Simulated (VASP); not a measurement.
Computed with PBE GGA, VASP's PBE PAW potentials (set 64) (plane waves; VASP).

VASP input:

**POSCAR**
```
Gd
5.8312260
  0.3059394371  -0.5257029997   0.0000000000
  0.3059394371   0.5257029997   0.0000000000
  0.0000000000   0.0000000000   1.0000000000
Gd
2
Cart
  0.3059394371   0.1752346837   0.2500000000
  0.3214634160  -0.1752346837   0.7500000000
```

INCAR:
```
! general
SYSTEM  = Gd
PREC    = Accurate
ENCUT   = 400
LREAL   = .FALSE.
LASPH   = .TRUE.

! electronic loop
EDIFF   = 1E-2
NELM    = 100
ALGO    = Normal
LMAXMIX = 6

! smearing
ISMEAR  = 1
SIGMA   = 0.1

! functional
GGA     = PE

! ions
ISIF    = 2

! output
LWAVE   = .FALSE.
LCHARG  = .FALSE.
```

**KPOINTS**
```
Automatic mesh
0
Gamma
11 11 6
0 0 0
```

POTCAR, in this order: Gd_3 (PBE.64 set). Program: vasp_std.

The 4f electrons are frozen in the core of the lanthanide potential, so the 4f levels and their magnetism are missing. The run is not spin-polarised, though Gd is a ferromagnetic metal at low temperature.

### Question
Estimate the energy per atom (σ→0), pressure, largest force, band gap (on the k-mesh).

### Answer

```yaml
energy per atom (σ→0): -4.567 eV/atom
band gap (on the k-mesh): none (metal, semimetal or under 0.01 eV)
pressure: -2.29 GPa
largest_force: 0.069 eV/Å
```

File OSZICAR:
```
       N       E                     dE             d eps       ncg     rms          rms(c)
DAV:   1     0.342614846853E+02    0.34261E+02   -0.78838E+03  6368   0.101E+03
DAV:   2    -0.762713453491E+01   -0.41889E+02   -0.40877E+02  7269   0.209E+02
DAV:   3    -0.910316442762E+01   -0.14760E+01   -0.13874E+01  8474   0.250E+01
DAV:   4    -0.913017939521E+01   -0.27015E-01   -0.26861E-01  7731   0.350E+00
DAV:   5    -0.913081785636E+01   -0.63846E-03   -0.63824E-03  6599   0.432E-01    0.227E+01
DAV:   6    -0.913357746345E+01   -0.27596E-02   -0.20274E-02  5507   0.117E+00
   1 F= -.91335775E+01 E0= -.91338723E+01  d E =0.884438E-03
```

The crystal is elemental Gd in the hcp structure. The cell was not relaxed at this level: it is slightly strained away from hexagonal (γ = 119.6°), and atoms are displaced from their ideal sites. The run is one of a series of settings (EDIFF = 1E-2 against 1E-6 in the base run). This one is coarse on purpose: the electronic loop stopped after 6 steps, before the charge density had settled, so the energy, force and pressure are only rough.
